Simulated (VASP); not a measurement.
# Ta3Ag4N4 (an interface model) in VASP: relaxation of the atoms with PBEsol+D3(BJ)

Aim: the relaxation of the atoms of Ta3Ag4N4 (an interface model) with PBEsol+D3(BJ).

Program: VASP 6.6.1. These are calculated values, not measurements. Logs are shortened: lines on timing, memory, paths and dates and some standing lists are left out, and cuts for length are marked.

### 1 The structure

The cell holds a interface, 11 atoms: a = 2.909 Å, b = 2.909 Å, c = 29.398 Å, α = 90.00°, β = 90.00°, γ = 120.00°.

The cell was built by a generator and needn't be a form met in nature.

### 2 Relaxation of the atoms, PBEsol+D3(BJ)

Input file INCAR:

```
PREC     = Accurate       # precision mode
ENCUT    = 520            # plane-wave cutoff, eV
EDIFF    = 1E-6           # SCF threshold, eV
ISMEAR   = 1              # smearing method
SIGMA    = 0.1            # smearing width, eV
LREAL    = F              # projectors in reciprocal space
LASPH    = T              # aspherical terms in the spheres
NELM     = 120            # most SCF steps
ALGO     = Normal         # electronic algorithm
ISIF     = 2              # what is computed and relaxed
LWAVE    = F              # write WAVECAR
LCHARG   = F              # write CHGCAR
LDIPOL   = T            
IDIPOL   = 3            
DIPOL    = 0.5 0.5 0.470
GGA      = PS             # functional
IVDW     = 12             # dispersion correction
IBRION   = 2              # ionic algorithm
NSW      = 90             # ionic steps
EDIFFG   = -0.02          # ionic threshold
KPAR     = 4
```

Input file KPOINTS:

```
Automatic mesh
0
Gamma
  13 13 1
```

Input file POSCAR:

```
Ta3Ag4N4
1.0
    2.9092759800      0.0000000000      0.0000000000
   -1.4546379900      2.5195068800      0.0000000000
    0.0000000000      0.0000000000     29.3978581400
N Ta Ag
4 3 4
Selective dynamics
Direct
    0.3333330000      0.6666670000      0.2040965000  F F F
    0.3333330000      0.6666670000      0.3010321500  T T T
    0.3333330000      0.6666670000      0.3979677900  T T T
    0.3333330000      0.6666670000      0.4949034400  T T T
    0.0000000000      0.0000000000      0.2525643200  T T T
    0.0000000000      0.0000000000      0.3494999700  T T T
    0.0000000000      0.0000000000      0.4464356200  T T T
    0.3333330000      0.6666670000      0.5663372100  T T T
    1.0000000000      0.0000000000      0.6428570800  T T T
    0.6666660000      0.3333340000      0.7193836300  T T T
    0.3333330000      0.6666670000      0.7959035000  T T T
```

Potentials or basis: VASP PAW PBE potentials, release 64 (N, Ta_pv, Ag).

Command:

```sh
cat potpaw_PBE.64/N/POTCAR potpaw_PBE.64/Ta_pv/POTCAR potpaw_PBE.64/Ag/POTCAR > POTCAR
mpirun -np 4 vasp_std > vasp.out
```

OUTCAR:

```text
PREC = Accurate
   ENCUT = 520
   EDIFF = 1E-6
   ISMEAR = 1
   LREAL = F
   LASPH = T
   NELM = 120
   ISIF = 2
   GGA = PS
   IVDW = 12
   IBRION = 2
   NSW = 90
   EDIFFG = -0.02
 IVDW          = 12

 ion  position               nearest neighbor table
   1  0.333  0.667  0.204-   5 2.20   5 2.20   5 2.20
   2  0.333  0.667  0.301-   6 2.20   5 2.20   6 2.20   6 2.20   5 2.20   5 2.20
   3  0.333  0.667  0.398-   6 2.20   7 2.20   6 2.20   6 2.20   7 2.20   7 2.20
   4  0.333  0.667  0.495-   8 2.10   7 2.20   7 2.20   7 2.20
   5  0.000  0.000  0.253-   1 2.20   2 2.20   1 2.20   1 2.20   2 2.20   2 2.20   6 2.85
   6  0.000  0.000  0.349-   2 2.20   3 2.20   2 2.20   3 2.20   2 2.20   3 2.20   5 2.85   7 2.85

   7  0.000  0.000  0.446-   4 2.20   3 2.20   4 2.20   4 2.20   3 2.20   3 2.20   6 2.85
   8  0.333  0.667  0.566-   4 2.10   9 2.81   9 2.81   9 2.81
   9  0.000  0.000  0.643-   8 2.81   8 2.81   8 2.81  10 2.81  10 2.81  10 2.81
  10  0.667  0.333  0.719-  11 2.81  11 2.81  11 2.81   9 2.81   9 2.81   9 2.81
  11  0.333  0.667  0.796-  10 2.81  10 2.81  10 2.81

  LATTYP: Found a hexagonal cell.
 ALAT       =     2.9092759800
 C/A-ratio  =    10.1048708827

  Lattice vectors:

 A1 = (   2.9092759800,   0.0000000000,   0.0000000000)
 A2 = (  -1.4546379900,   2.5195068800,   0.0000000000)
 A3 = (   0.0000000000,   0.0000000000,  29.3978581400)

Analysis of symmetry for initial positions (statically):
=====================================================================
 Subroutine PRICEL returns:
 Original cell was already a primitive cell.

 Routine SETGRP: Setting up the symmetry group for a
 hexagonal supercell.

 Subroutine GETGRP returns: Found  6 space group operations
 (whereof  6 operations were pure point group operations)
 out of a pool of 24 trial point group operations.

The static configuration has the point symmetry C_3v.

Analysis of symmetry for dynamics (positions and initial velocities):
=====================================================================
 Subroutine PRICEL returns:
 Original cell was already a primitive cell.

 Routine SETGRP: Setting up the symmetry group for a
 hexagonal supercell.

 Subroutine GETGRP returns: Found  6 space group operations
 (whereof  6 operations were pure point group operations)
 out of a pool of 24 trial point group operations.

The dynamic configuration has the point symmetry C_3v.

Analysis of constrained symmetry for selective dynamics:
=====================================================================
 Subroutine PRICEL returns:
 Original cell was already a primitive cell.

 Routine SETGRP: Setting up the symmetry group for a
 hexagonal supercell.

 Subroutine GETGRP returns: Found  6 space group operations
 (whereof  6 operations were pure point group operations)
 out of a pool of 24 trial point group operations.

The constrained configuration has the point symmetry C_3v.

 Subroutine INISYM returns: Found  6 space group operations
 (whereof  6 operations are pure point group operations),
 and found     1 'primitive' translations

----------------------------------------------------------------------------------------

                                     Primitive cell

  volume of cell :     215.4846

  direct lattice vectors                    reciprocal lattice vectors
     2.909275980  0.000000000  0.000000000     0.343728133  0.198451532  0.000000000
    -1.454637990  2.519506880  0.000000000     0.000000000  0.396903064  0.000000000
     0.000000000  0.000000000 29.397858140     0.000000000  0.000000000  0.034016084

  length of vectors
     2.909275980  2.909275958 29.397858140     0.396903061  0.396903064  0.034016084

  position of ions in fractional coordinates (direct lattice)
     0.333333000  0.666667000  0.204096500
     0.333333000  0.666667000  0.301032150
     0.333333000  0.666667000  0.397967790
     0.333333000  0.666667000  0.494903440
     0.000000000  0.000000000  0.252564320
[... 27 lines left out ...]
 generate k-points for:   13   13    1

 Generating k-lattice:

  Cartesian coordinates                     Fractional coordinates (reciprocal lattice)
     0.026440626  0.015265502  0.000000000     0.076923077  0.000000000  0.000000000
     0.000000000  0.030531005  0.000000000     0.000000000  0.076923077  0.000000000
     0.000000000  0.000000000  0.034016084     0.000000000  0.000000000  1.000000000

  Length of vectors
     0.030531005  0.030531005  0.034016084

  Shift w.r.t. Gamma in fractional coordinates (k-lattice)
     0.000000000  0.000000000  0.000000000

 Subroutine IBZKPT returns following result:
 ===========================================

 Found     21 irreducible k-points:

 Following reciprocal coordinates:
            Coordinates               Weight
  0.000000  0.000000  0.000000      1.000000
  0.076923 -0.000000  0.000000      6.000000
  0.153846  0.000000  0.000000      6.000000
  0.230769 -0.000000  0.000000      6.000000
  0.307692  0.000000  0.000000      6.000000
  0.384615 -0.000000  0.000000      6.000000
[... 13 lines left out ...]
  0.384615  0.230769  0.000000      6.000000
  0.307692  0.307692  0.000000      6.000000
   k-points           NKPTS =     21   k-points in BZ     NKDIM =     21   number of bands    NBANDS=     58
   number of dos      NEDOS =    301   number of ions     NIONS =     11
   total plane-waves  NPLWV = 129024
   dimension x,y,z NGX =    24 NGY =   24 NGZ =  224
   dimension x,y,z NGXF=    48 NGYF=   48 NGZF=  448
   ions per type =               4   3   4
   NGX,Y,Z   is equivalent  to a cutoff of  13.71, 13.71, 12.67 a.u.
   NGXF,Y,Z  is equivalent  to a cutoff of  27.43, 27.43, 25.33 a.u.
 SYSTEM =  unknown system
   PREC   = accura    normal or accurate (medium, high low for compatibility)
   ISTART =      0    job   : 0-new  1-cont  2-samecut
   ICHARG =      2    charge: 1-file 2-atom 10-const
   ISPIN  =      1    spin polarized calculation?
   LNONCOLLINEAR =      F non collinear calculations
   LSORBIT =      F    spin-orbit coupling
   LASPH  =      T    aspherical Exc in radial PAW
   ENCUT  =  520.0 eV  38.22 Ry    6.18 a.u.   5.41  5.41 54.66*2*pi/ulx,y,z
   NELM   =    120;   NELMIN=  2; NELMDL= -5     # of ELM steps
   EDIFF  = 0.1E-05   stopping-criterion for ELM
   LREAL  =      F    real-space projection
   EDIFFG = -.2E-01   stopping-criterion for IOM
   NSW    =     90    number of steps for IOM
   IBRION =      2    ionic relax: 0-MD 1-quasi-New 2-CG
   NFREE  =      1    steps in history (QN), initial steepest desc. (CG)
   ISIF   =      2    stress and relaxation
   ISYM   =      2    0-nonsym 1-usesym 2-fastsym
   POTIM  = 0.5000    time-step for ionic-motion
   TEBEG  =    0.0;   TEEND  =   0.0 temperature during run
   PSTRESS=    0.0 pullay stress
   NELECT =      97.0000    total number of electrons
   NUPDOWN=      -1.0000    fix difference up-down
   EMIN   =  10.00;   EMAX   =-10.00  energy-range for DOS
   EFERMI =   0.00;   METHOD = LEGACY
   ISMEAR =     1;   SIGMA  =   0.10  broadening in eV -4-tet -1-fermi 0-gaus
   EFERMI_NEDOS =   21; number of points for ismear=-14 and -15
   IALGO  =     38    algorithm
   IMIX   =      4    mixing-type and parameters
     AMIX     =   0.40;   BMIX     =  1.00
     AMIX_MAG =   1.60;   BMIX_MAG =  1.00
  volume/ion in A,a.u.               =      19.59       132.20
  Fermi-wavevector in a.u.,A,eV,Ry     =   1.254662  2.370967 21.417969  1.574176
  Thomas-Fermi vector in A             =   2.388456
   LORBIT       =      0    0 simple, 1 ext, 2 COOP (PROOUT), +10 PAW based schemes
   GGA     = PS    functional components
   LHFCALC =     F    Hartree Fock is set to
   AEXX    =    0.0000 exact exchange contribution
   IVDW    =    12    specifies the selected vdW correction
   LEPSILON=     F    determine dielectric tensor
   LRPA    =     F    only Hartree local field effects (RPA)
 conjugate gradient relaxation of ions
 non-spin polarized calculation
 Methfessel and Paxton  Order N= 1 SIGMA  =   0.10
  energy-cutoff  :      520.00
  volume of cell :      215.48
 maximum number of plane-waves:      5917
 NGX is ok and might be reduce to    24
   NGX = 11   NGY = 11   NGZ =109

--------------------------------------- Ionic step        1  -------------------------------------------

 number of electron      97.0000006 magnetization

 Free energy of the ion-electron system (eV)
  ---------------------------------------------------
  ext. energy  EPLUGINS =         0.00000000
  ---------------------------------------------------
  free energy    TOTEN  =       -88.83682676 eV

  energy without entropy =      -88.83480166  energy(sigma->0) =      -88.83615173

------------------------ aborting loop because EDIFF is reached ----------------------------------------

 Edisp (eV)   -4.26413

 E8    (eV) :    -2.9032
[... 132 lines left out ...]
  FREE ENERGIE OF THE ION-ELECTRON SYSTEM (eV)
  ---------------------------------------------------
  free  energy   TOTEN  =       -94.7260298873 eV

  energy  without entropy=      -94.7266331892  energy(sigma->0) =      -94.72623099

 dipolmoment           0.000000      0.000000      0.001292 electrons x Angstroem

[... ionic steps 4 to 53 ...]

--------------------------------------- Ionic step       54  -------------------------------------------

 number of electron      97.0000012 magnetization

------------------------ aborting loop because EDIFF is reached ----------------------------------------
[... 93 lines left out ...]
--------------------------------------- Ionic step       56  -------------------------------------------

 number of electron      97.0000012 magnetization

 dipolmoment           0.000000      0.000000     -0.084028 electrons x Angstroem

 Free energy of the ion-electron system (eV)
  ---------------------------------------------------
  ext. energy  EPLUGINS =         0.00000000
  ---------------------------------------------------
  free energy    TOTEN  =       -90.93462827 eV

  energy without entropy =      -90.93581411  energy(sigma->0) =      -90.93502355

 E-fermi :   3.1164     XC(G=0):  -8.8021

 val. band max:        3.1043144468   @ k =   0.2308   0.1538   0.0000
 cond. band min:       3.1181529736   @ k =   0.3846   0.1538   0.0000
 fundamental gap:      0.0138385268
 Fermi energy:         3.1163604638

 k-point     1 :       0.0000    0.0000    0.0000
  band No.  band energies     occupation
      1     -32.0067      2.00000
      2     -31.7219      2.00000
      3     -31.3445      2.00000
      4     -31.2093      2.00000
      5     -31.2093      2.00000
      6     -30.9255      2.00000
[... 1270 lines left out ...]
     57       7.5508      0.00000
     58       7.8050      0.00000

------------------------ aborting loop because EDIFF is reached ----------------------------------------

 vacuum level on the upper side and lower side of the slab       (xc-potential included)        -1.300         0.858

 Edisp (eV)   -4.31939

 E8    (eV) :    -2.9393

  FORCE on cell =-STRESS in cart. coord.  units (eV):
  Direction    XX          YY          ZZ          XY          YZ          ZX
  --------------------------------------------------------------------------------------
  -------------------------------------------------------------------------------------
  Total       4.24601     4.24601    -0.32691     0.00000     0.00000     0.00000
  in kB      31.57005    31.57004    -2.43066     0.00000     0.00000     0.00000
  external pressure =       20.24 kB  Pullay stress =        0.00 kB
[... 26 lines left out ...]
  FREE ENERGIE OF THE ION-ELECTRON SYSTEM (eV)
  ---------------------------------------------------
  free  energy   TOTEN  =       -95.2540192574 eV

  energy  without entropy=      -95.2552051034  energy(sigma->0) =      -95.25441454

 reached required accuracy - stopping structural energy minimisation

 vacuum level on the upper side and lower side of the slab         7.209         9.406
```

It took 89 min on 4 MPI ranks of Intel Xeon Platinum 8259CL at 2.50GHz (Skylake/Cascade Lake), shared host; peak memory 0.54 GiB.

What came out:

- Free energy: -95.2540 eV
- Energy gained by relaxing: 195.7 meV/atom
- Ionic steps: 56
- Band gap on the k mesh: none (metal or under the smearing width)
- Dispersion energy per atom: -0.393 eV

Step by step:
```tsv
step	energy change (eV)	largest force (eV/Å)	pressure (GPa)
1	0.0000	7.3256	-4.28
3	-1.6251	3.3822	-2.85
5	-1.7451	1.9668	-2.98
7	-1.8058	1.7880	-2.87
9	-1.8807	1.4764	-2.73
11	-1.9669	0.6928	-1.72
13	-2.0046	0.5655	-1.63
15	-2.0301	0.6899	-0.94
17	-2.0386	0.5620	-0.60
19	-2.0523	0.4708	-0.57
21	-2.0642	0.6090	-0.24
23	-2.0814	0.2986	-0.30
25	-2.1007	0.6165	0.06
27	-2.1294	0.2737	1.21
29	-2.1345	0.2228	1.14
31	-2.1445	0.2711	1.35
33	-2.1490	0.1313	1.49
35	-2.1503	0.0759	1.59
37	-2.1510	0.0841	1.64
39	-2.1513	0.0917	1.66
41	-2.1515	0.0657	1.70
43	-2.1518	0.0666	1.76
45	-2.1522	0.0626	1.82
47	-2.1525	0.0727	1.86
49	-2.1526	0.0926	1.91
51	-2.1528	0.0485	1.94
53	-2.1530	0.0396	1.98
55	-2.1530	0.0439	2.00
56	-2.1531	0.0418	2.02
```

Final structure:
```
CELL_PARAMETERS angstrom
2.90928 0.00000 0.00000
-1.45464 2.51951 0.00000
0.00000 0.00000 29.39786
ATOMIC_POSITIONS crystal
N 0.33333 0.66667 0.20410
N 0.33333 0.66667 0.29305
N 0.33333 0.66667 0.38760
N 0.33333 0.66667 0.47738
Ta 0.00000 0.00000 0.24024
Ta 0.00000 0.00000 0.34029
Ta 0.00000 0.00000 0.43873
Ag 0.33333 0.66667 0.54991
Ag 0.00000 0.00000 0.62560
Ag 0.66667 0.33333 0.70262
Ag 0.33333 0.66667 0.77946
```

Levels at points of the mesh, in eV from the Fermi level:
| k point | band 46 | band 47 | band 48 | band 49 | band 50 | band 51 | band 52 | band 53 |
| --- | --- | --- | --- | --- | --- | --- | --- | --- |
| (0.00, 0.00, 0.00) | -2.83 | -2.83 | -2.39 | -0.64 | -0.03 | 1.03 | 1.03 | 1.60 |

Caveat: the PAW data sets were made with another functional, which shifts forces and pressure a little. Spin-orbit coupling is left out, which matters for the levels of Ta.
